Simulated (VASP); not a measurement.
Level of theory: LDA (Ceperley-Alder, Perdew-Zunger), VASP's LDA PAW potentials (set 64) (plane waves; VASP 6.6.1).

A VASP calculation is set up with these files.

**INCAR**
```
SYSTEM = K2S
PREC = Accurate
ENCUT = 400
EDIFF = 1E-8
NELM = 100
ALGO = Normal
LREAL = .FALSE.
LASPH = .TRUE.
ISMEAR = 0
SIGMA = 0.05
LWAVE = .FALSE.
LCHARG = .FALSE.
IBRION = 1
ISIF = 2
NSW = 30
EDIFFG = -0.001
```

POSCAR:
```
K2S
1
    0.0000000000     3.6022813587     3.6022813587
    3.6022813587     0.0000000000     3.6022813587
    3.6022813587     3.6022813587     0.0000000000
K S
2 1
Direct
  0.2500000000   0.2500000000   0.2500000000
  0.7500000000   0.7500000000   0.7500000000
  0.0000000000   0.0000000000   0.0000000000
```

File KPOINTS:
```
K-points
0
gamma
 5 5 5
```

POTCAR, in this order: K_sv S (LDA.64 set). Program: vasp_std.

Question: What will the output report for the number of irreducible k-points (NKPTS), largest plane-wave count, number of space-group operations, FFT grid (NGX, NGY, NGZ)?

Answer: 
- number of irreducible k-points (NKPTS): 10
- largest plane-wave count: 1714
- number of space-group operations: 48
- FFT grid (NGX, NGY, NGZ): 36 × 36 × 36

The compound is K2S in the antifluorite structure. It was relaxed first, which changed the volume by -8 %. The start is the result of an earlier pass.
